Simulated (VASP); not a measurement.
PdSeO3, 10 atoms in the cell. The cell holds a slab with vacuum, 10 atoms: a = 5.972 Å, b = 7.332 Å, c = 10.536 Å, α = 90.00°, β = 90.00°, γ = 91.67°. The cell was built by a generator and needn't be a form met in nature.

* Program: VASP 6.6.1
* Task: single point
* Functional: PBE
* Potentials or basis: VASP PAW PBE potentials, release 64 (Se, Pd, O)
* Cutoff: 520 eV
* k mesh: 3 × 2 × 2
* Occupations: fermi-dirac, width 0.05 eV
* Spin: no spin polarisation
* Dipole correction: no
* Further INCAR settings: ALGO = Fast; EDIFF = 1e-06; NBANDS = 45

Potentials or basis: VASP PAW PBE potentials, release 64 (Se, Pd, O).

The run is started by

```bash
$ cat potpaw_PBE.64/Se/POTCAR potpaw_PBE.64/Pd/POTCAR potpaw_PBE.64/O/POTCAR > POTCAR
$ mpirun -np 1 vasp_std > vasp.out
```

Hardware: 1 thread of Intel(R) Xeon(R) Platinum 8559C (Emerald Rapids), on a shared host.

**Question.** Estimate the wall time of this run.

**Answer.** Run time: 7.4 min on 1 thread of Intel(R) Xeon(R) Platinum 8559C (Emerald Rapids) (shared host), peak memory 0.56 GiB. Counts: scf iterations 28, k points 8.
